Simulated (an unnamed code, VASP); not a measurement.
# TiO2 (partly crystallised TiO2): VASP beside the unnamed code, part 2 of 2

Aim: how closely do two programs agree when they are given the same cell, functional and k mesh? Of the first pair: The structure shown is the start of the unnamed-code relaxation below; VASP solves that cell, so the two are compared at the walk's first step.

VASP 6.6.1 and the unnamed code.

So far: Set-up; the unnamed code: relaxation, PBE.

## 3. VASP: single point, PBE, start cell, pair 1

Level of this step: PBE, no spin polarisation; plane waves and PAW (Ti_sv, O) (VASP).

The same cell, functional, mesh and smearing now go to VASP, with its own data sets.

Lines of VASP's logs that name or quote its potential files are left out.

INCAR

```
SYSTEM = TiO2
PREC = Accurate
ENCUT = 520
EDIFF = 1E-06
NELM = 120
ISMEAR = -1
SIGMA = 0.025
LREAL = Auto
ALGO = Normal
GGA = PE
NBANDS = 344
LASPH = .TRUE.
LORBIT = 11
LWAVE = .FALSE.
LCHARG = .FALSE.
ISIF = 2
GGA_COMPAT = .FALSE.
EFERMI = MIDGAP
NCORE = 2
```

POSCAR

```
TiO2
1.0
    9.6426000000      0.0000000000      0.0000000000
    0.0000000000      9.6426000000      0.0000000000
    0.0000000000      0.0000000000      9.6426000000
Ti O
24 48
Direct
    0.2417812623      0.7549208720      0.9552610292
    0.7987161139      0.6038205463      0.5466471699
    0.5755294215      0.8191151764      0.0020119055
    0.8419305996      0.1359488105      0.1777425176
    0.5786095037      0.3788501027      0.0918113372
    0.9688362060      0.4124302574      0.9629456786
    0.0790865534      0.1005019393      0.6486217410
    0.4054300707      0.0107751022      0.6391325991
    0.7960093751      0.0531288242      0.4993051667
    0.0389002966      0.3563561695      0.4044552299
    0.5347209259      0.2858876237      0.4080434738
    0.1148445440      0.6622695124      0.6341235766
    0.2886254745      0.5568518864      0.2291187024
    0.8663016199      0.6969696970      0.1248211063
    0.4957895174      0.7328625060      0.4632153154
    0.7800385788      0.3199551988      0.6807188932
    0.2941945119      0.3205152137      0.9429095887
    0.3021695393      0.3565013586      0.6138385913
    0.3420757887      0.0584385954      0.1844004729
    0.5383817643      0.5755605335      0.7876817456
    0.5978159418      0.1125733723      0.9170555659
    0.0784850559      0.8687076100      0.3554124406
    0.8310932736      0.8548109431      0.8047518304
    0.0746064339      0.0679795906      0.9768008628
    0.4562566113      0.6643643831      0.6368095742
    0.9240557526      0.7009312841      0.6472320743
    0.9658494597      0.0059631220      0.1229647605
    0.9841329102      0.9849210794      0.4751519300
    0.6768817539      0.6953829880      0.4542550764
    0.2055047394      0.9327878373      0.9750585942
    0.4149399540      0.4128554539      0.4719370294
    0.8996743617      0.4169103769      0.7937693153
    0.8916785929      0.5149441022      0.0932010039
    0.6194594819      0.3877999710      0.2727169021
    0.6944911124      0.2098189285      0.0816688445
    0.1500840022      0.7418745981      0.4733785494
    0.4046107896      0.6679318856      0.3193225893
    0.2262460332      0.1749631842      0.0767324166
    0.1505195694      0.4375583349      0.9605811711
    0.2197125257      0.9622404746      0.2828179122
    0.2237052247      0.9833758530      0.6377947856
    0.6687926493      0.7287142472      0.8171551241
    0.3915022919      0.4437392405      0.1164416236
    0.1664074005      0.4880011615      0.6113392653
    0.6853338311      0.2162902122      0.7953249124
    0.4765415967      0.9127621181      0.5024785846
    0.9597515193      0.2287557298      0.0001866716
    0.1842656545      0.2090929832      0.8004894945
    0.7089270529      0.9582062929      0.9429510713
    0.6802522141      0.2229170556      0.5100284156
    0.2036483936      0.6803870325      0.1178831436
    0.7547030884      0.0421463091      0.3186899799
    0.4824010122      0.0012652189      0.8059859374
    0.1585464501      0.4523572480      0.3050422085
    0.4746230270      0.9554062182      0.0948188248
    0.1771202788      0.7092796549      0.7944848900
    0.9871403978      0.0026341443      0.8079771016
    0.9508431336      0.7581046606      0.2756103126
    0.7624084790      0.9433451559      0.6452823927
    0.6814344679      0.4860203680      0.6494825047
    0.3830294734      0.4218571755      0.7828282828
    0.6845145500      0.7322402671      0.1201439446
    0.9157281231      0.7597847054      0.9519631635
    0.6106651733      0.4815091365      0.9413539917
    0.9399643250      0.2449754216      0.2956567731
    0.1512455147      0.2439798395      0.5170078610
    0.4378798249      0.1729409081      0.2951797233
    0.9059382324      0.4681724846      0.4803476241
    0.4132184266      0.1932570054      0.6036027627
    0.4623234397      0.2335054861      0.9749134051
    0.9113724514      0.1939622094      0.6169705266
    0.4282247527      0.7149420281      0.9398087653
```

KPOINTS

```
Automatic mesh
0
Gamma
1 1 1
0 0 0
```

Potentials, in the order of the species: Ti_sv and O (PBE family, release 64).

The run is started by

```
$ mpirun -np 8 vasp_gam
```

Numbers of over 12 decimals in the logs are rounded to 6 here.

The program printed:

```text
[banner, memory and clock lines left out]
running    8 mpi-ranks, on    1 nodes
[...]
LDA part: xc-table for (Slater+PW92), standard interpolation
 POSCAR, INCAR and KPOINTS ok, starting setup
[...]
entering main loop
       N       E                     dE             d eps       ncg     rms          rms(c)
DAV:   1     0.117210110989E+05    0.11721E+05   -0.31510E+05   688   0.211E+03
DAV:   2     0.218661137498E+04   -0.95344E+04   -0.91563E+04   688   0.664E+02
DAV:   3    -0.478399352539E+03   -0.26650E+04   -0.25140E+04   848   0.295E+02
DAV:   4    -0.805800749017E+03   -0.32740E+03   -0.32613E+03   952   0.112E+02
[...]
DAV:  18    -0.634783527828E+03   -0.40138E-05   -0.32386E-05   992   0.146E-02    0.971E-03
DAV:  19    -0.634783532439E+03   -0.46103E-05   -0.11830E-05   856   0.862E-03    0.665E-03
DAV:  20    -0.634783532870E+03   -0.43087E-06   -0.26948E-06   576   0.533E-03
   1 F= -.63478353E+03 E0= -.63478353E+03  d E =-.808642E-20
```

From OUTCAR (step 3):

```text
 POSITION                                       TOTAL-FORCE (eV/Angst)
 -----------------------------------------------------------------------------------
      2.33140      7.27940      9.21120         1.141504      0.834333      0.780336
      7.70170      5.82240      5.27110         0.380638     -1.420844      1.316874
      5.54960      7.89840      0.01940         0.502565      0.892582     -0.920912
      8.11840      1.31090      1.71390         0.483648      0.303561     -0.068712
      5.57930      3.65310      0.88530        -0.921167     -1.642733     -0.609868
      9.34210      3.97690      9.28530         0.361077     -1.549163     -0.447974
      0.76260      0.96910      6.25440         1.157395      0.701540      1.406018
      3.90940      0.10390      6.16290        -0.281231      1.495608      0.737781
      7.67560      0.51230      4.81460         0.838147      1.448060      0.628759
      0.37510      3.43620      3.90000         0.273405     -0.987400      0.927175
      5.15610      2.75670      3.93460        -0.253832     -0.319912      0.114787
      1.10740      6.38600      6.11460        -1.208647     -1.039687     -0.895332
      2.78310      5.36950      2.20930         0.672302     -0.256708     -1.137590
      8.35340      6.72060      1.20360         0.481000     -0.108928     -2.155858
[...]
-----------------------------------------------------------------------------------
    total drift:                                0.051326      0.049357      0.064651

  FREE ENERGIE OF THE ION-ELECTRON SYSTEM (eV)
  ---------------------------------------------------
  free  energy   TOTEN  =      -634.7835328695 eV

  energy  without entropy=     -634.7835328695  energy(sigma->0) =     -634.78353287

[... 1 further part left out ...]
```

The run ends at a pressure of 9.61 GPa, with forces up to 2.3 eV/Å.

## 4. Differences

Known differences besides the potentials themselves: the cutoff is 420 eV in the unnamed code and 520 eV in VASP (PREC = Accurate, projectors in real space). Total energies have different zeros and are not compared.

Forces on 10 of the 72 atoms, those with the largest forces and the largest differences (eV/Å; atoms numbered as in POSCAR):

| atom | unnamed code x, y, z | VASP x, y, z |
| --- | --- | --- |
| Ti5 | -0.927, -1.613, -0.595 | -0.921, -1.643, -0.610 |
| Ti14 | 0.474, -0.099, -2.165 | 0.481, -0.109, -2.156 |
| Ti15 | -0.328, -0.022, 2.306 | -0.320, -0.020, 2.299 |
| Ti16 | 0.539, -0.127, -0.134 | 0.564, -0.097, -0.210 |
| Ti17 | -1.334, -0.976, -1.509 | -1.302, -0.975, -1.508 |
| O27 | 0.519, -1.008, -0.125 | 0.543, -1.102, -0.100 |
| O29 | 0.221, 0.980, -1.829 | 0.211, 1.025, -1.889 |
| O31 | -0.692, 1.306, 0.149 | -0.711, 1.402, 0.122 |
| O33 | -0.984, 0.309, 1.720 | -1.010, 0.285, 1.765 |
| O46 | 0.926, -0.221, -1.924 | 0.950, -0.189, -1.965 |

The forces differ by 27 meV/Å r.m.s., which is 3.6 % of the r.m.s. force of 0.760 eV/Å (both taken over all components).

## 5. The unnamed code: relaxation, PBE

This run makes the geometry at which the two programs are then compared. The cell compared in this pair holds 909.75 Å³, against 896.57 Å³ for the pair before.

The structure compared here is the end of the unnamed-code relaxation.

This is the run of step 2 again, met here at its other cell.

## 6. VASP: single point, PBE, relaxed cell, pair 2

The same cell, functional, mesh and smearing now go to VASP, with its own data sets.

INCAR: that of step 3 with these lines changed.

```diff
@@ -2,3 +2,3 @@
 PREC = Accurate
-ENCUT = 520
+ENCUT = 600
 EDIFF = 1E-06
```

POSCAR

```
TiO2
1.0
    9.8958220000     -0.3274330000     -0.0754780000
   -0.3274330000      9.8158840000     -0.0558940000
   -0.0754780000     -0.0558940000      9.3769480000
Ti O
24 48
Direct
    0.2529700000      0.7636400000      0.9453400000
    0.7779700000      0.6064300000      0.5481900000
    0.5878500000      0.8252300000      0.9978300000
    0.8450300000      0.1384000000      0.1790300000
    0.5672200000      0.3631600000      0.0983700000
    0.9750700000      0.4100300000      0.9730700000
    0.0947100000      0.0981100000      0.6509900000
    0.4112600000      0.0100600000      0.6264600000
    0.8143900000      0.0793000000      0.4892500000
    0.0446000000      0.3542300000      0.4404500000
    0.5307200000      0.2816300000      0.4126000000
    0.0696900000      0.6269100000      0.6342000000
    0.2670400000      0.5394200000      0.1994700000
    0.8666700000      0.7041200000      0.1118500000
    0.4852300000      0.7167400000      0.4634300000
    0.7924600000      0.3313200000      0.6772300000
    0.2905100000      0.3172700000      0.9409100000
    0.3087000000      0.3496100000      0.6121600000
    0.3395400000      0.0501600000      0.1592400000
    0.5362500000      0.5799200000      0.8031600000
    0.6013800000      0.1143200000      0.9158100000
    0.0845400000      0.8708300000      0.3743000000
    0.8235100000      0.8660600000      0.7939100000
    0.0705600000      0.0668300000      0.9865000000
    0.4542100000      0.6488400000      0.6377600000
    0.8946300000      0.7196400000      0.6593700000
    0.9725600000      0.0074200000      0.1332800000
    0.9977800000      0.9978200000      0.4834400000
    0.6650400000      0.6900100000      0.4327400000
    0.2174800000      0.9412800000      0.9818000000
    0.4138000000      0.4136900000      0.4720200000
    0.9209500000      0.4375900000      0.7905600000
    0.8907900000      0.5210400000      0.0949900000
    0.6164700000      0.4002700000      0.2840200000
    0.6896700000      0.2084600000      0.0874200000
    0.1351200000      0.7367300000      0.4965900000
    0.3751900000      0.6454400000      0.3165000000
    0.2181800000      0.1775000000      0.0795600000
    0.1584200000      0.4373900000      0.9889100000
    0.2340800000      0.9524900000      0.2818500000
    0.2281300000      0.9799000000      0.6383400000
    0.6645900000      0.7378300000      0.8197500000
    0.3845100000      0.4251100000      0.1100800000
    0.1569500000      0.4667600000      0.5967200000
    0.6992600000      0.2263700000      0.7989500000
    0.4710800000      0.9000100000      0.4866600000
    0.9535700000      0.2271900000      0.0096900000
    0.1925600000      0.2178600000      0.7924800000
    0.7237800000      0.9677200000      0.9406700000
    0.6936600000      0.2320400000      0.5092200000
    0.1937000000      0.6822600000      0.1030800000
    0.7568600000      0.0253900000      0.3116300000
    0.4916500000      0.9916100000      0.7997800000
    0.1366800000      0.4439500000      0.3028900000
    0.4830700000      0.9508600000      0.0858000000
    0.1568900000      0.6913400000      0.7933000000
    0.9905600000      0.0101300000      0.8031200000
    0.9586600000      0.7681600000      0.2748500000
    0.7650200000      0.9624800000      0.6329800000
    0.6753300000      0.4891500000      0.6621100000
    0.3844900000      0.4224500000      0.7900100000
    0.6845600000      0.7394500000      0.1256000000
    0.9187400000      0.7812900000      0.9487700000
    0.6113000000      0.4826300000      0.9581100000
    0.9248100000      0.2426000000      0.3212400000
    0.1711600000      0.2298000000      0.5055100000
    0.4443500000      0.1702600000      0.2787800000
    0.9100300000      0.4913000000      0.5013500000
    0.4294400000      0.1914600000      0.5878800000
    0.4590800000      0.2209300000      0.9752300000
    0.9318200000      0.2215600000      0.6071500000
    0.4320300000      0.7017100000      0.9313500000
```

KPOINTS is that of step 3.

The run is started by

```
$ mpirun -np 8 vasp_gam
```

The program printed:

```text
[... set-up lines as in an earlier step ...]
 entering main loop
       N       E                     dE             d eps       ncg     rms          rms(c)
DAV:   1     0.122593663169E+05    0.12259E+05   -0.34081E+05   688   0.232E+03
DAV:   2     0.237460185451E+04   -0.98848E+04   -0.95263E+04   688   0.703E+02
DAV:   3    -0.441086942405E+03   -0.28157E+04   -0.26413E+04   856   0.308E+02
DAV:   4    -0.811017344967E+03   -0.36993E+03   -0.36844E+03   944   0.119E+02
[...]
DAV:  18    -0.639727751288E+03   -0.31233E-05   -0.25058E-05   928   0.133E-02    0.747E-03
DAV:  19    -0.639727757548E+03   -0.62598E-05   -0.10455E-05   848   0.787E-03    0.547E-03
DAV:  20    -0.639727758127E+03   -0.57904E-06   -0.19812E-06   488   0.487E-03
   1 F= -.63972776E+03 E0= -.63972776E+03  d E =0.000000E+00
```

Hardware: 8 MPI ranks of AMD EPYC 7R43 (Zen 3), shared host.

From OUTCAR (step 6):

```text
 POSITION                                       TOTAL-FORCE (eV/Angst)
 -----------------------------------------------------------------------------------
      2.18195      7.36013      8.80263         0.049420      0.015368     -0.043555
      7.45871      5.66727      5.04773         0.029892     -0.038798     -0.026301
      5.47174      7.85211      9.26610        -0.044795      0.026677     -0.039023
      8.30344      1.07182      1.60724        -0.018010      0.020038     -0.062691
      5.48677      3.37351      0.85930        -0.005786     -0.045739     -0.001893
      9.44142      3.65115      9.02791        -0.005514      0.000235      0.013993
      0.85597      0.89564      6.09167        -0.064199      0.060362     -0.000334
      4.01918     -0.07093      5.84268         0.009678     -0.005701     -0.002879
      7.99617      0.48440      4.52177         0.022805      0.049431      0.007477
      0.29212      3.43786      4.10691        -0.070886     -0.006799      0.047111
      5.12855      2.56761      3.81313         0.042138     -0.022797      0.045791
      0.43650      6.09541      5.90656        -0.093062     -0.067045      0.008343
      2.45090      5.19630      1.82011        -0.028887     -0.045264     -0.036123
      8.33742      6.62153      0.94404        -0.003881     -0.020865      0.053793
[...]
-----------------------------------------------------------------------------------
    total drift:                               -0.007868      0.011549      0.019586

  FREE ENERGIE OF THE ION-ELECTRON SYSTEM (eV)
  ---------------------------------------------------
  free  energy   TOTEN  =      -639.7277581270 eV

  energy  without entropy=     -639.7277581270  energy(sigma->0) =     -639.72775813

[... 1 part as in an earlier step ...]
```

The run ends at a pressure of 0.40 GPa, with forces up to 0.12 eV/Å.

## 7. Differences

What differs besides the data sets and the points named for the pairs above, as far as they apply: the cutoff is 420 eV in the unnamed code and 600 eV in VASP (PREC = Accurate, projectors in real space). Total energies have different zeros and are not compared.

Compared:

| quantity | unnamed code | VASP | difference |
| --- | --- | --- | --- |
| pressure (GPa) | 0.00 | 0.40 | -0.40 |
| gap on the k mesh (eV) | 2.707 | 2.682 | +0.025 |

Forces on 7 of the 72 atoms, those with the largest forces and the largest differences (eV/Å; atoms numbered as in POSCAR):

| atom | unnamed code x, y, z | VASP x, y, z |
| --- | --- | --- |
| Ti7 | -0.013, 0.027, 0.000 | -0.064, 0.060, 0.000 |
| Ti12 | -0.014, -0.017, -0.010 | -0.093, -0.067, 0.008 |
| Ti18 | -0.008, -0.001, -0.016 | -0.056, -0.032, 0.059 |
| O27 | 0.009, 0.000, -0.008 | -0.015, -0.081, 0.074 |
| O31 | -0.010, -0.003, 0.010 | 0.015, 0.088, -0.059 |
| O34 | 0.001, 0.002, 0.002 | 0.053, 0.059, 0.045 |
| O52 | -0.004, -0.005, 0.014 | -0.065, -0.074, -0.033 |

The forces differ by 32 meV/Å r.m.s., where the r.m.s. force is 0.008 eV/Å in the unnamed code and 0.034 eV/Å in VASP: the atoms lie near their places of rest in the unnamed code, so a percentage would say little (all taken over all components). A gap on the mesh is an upper bound, since the band edges may lie between its points.

## 8. What came out

```
r.m.s. force difference (single point, PBE, start cell, pair 1)   : 3.6 % of the r.m.s. force
r.m.s. force difference (single point, PBE, relaxed cell, pair 2) : 32 meV/Å
```

What this shows: The r.m.s. force difference is 32 meV/Å (single point, PBE, relaxed cell, pair 2), beyond the 12 meV/Å picked in this series as the mark of a large difference. What causes the difference of the single point, PBE, start cell, pair 1 pair stays open here. What causes the difference of the single point, PBE, relaxed cell, pair 2 pair stays open here. Such differences can come from data sets, numerical settings and the points named under the comparisons, not from the functional's error against experiment.

[Lines on the potential files, build, host, timing and source positions are cut from VASP's logs without a mark.]

[Logs are printed without paths, hosts, clocks, repeated set-up lines and the standing remarks that a program may print on its own settings, such as how far it seeks lower states.]

[Hosts, paths, dates, database ids (printed as entryN), source tags and the programs' standing remarks are cut or masked in the printed files.]

[VASP runs that did not converge can be left out without a line of their own.]
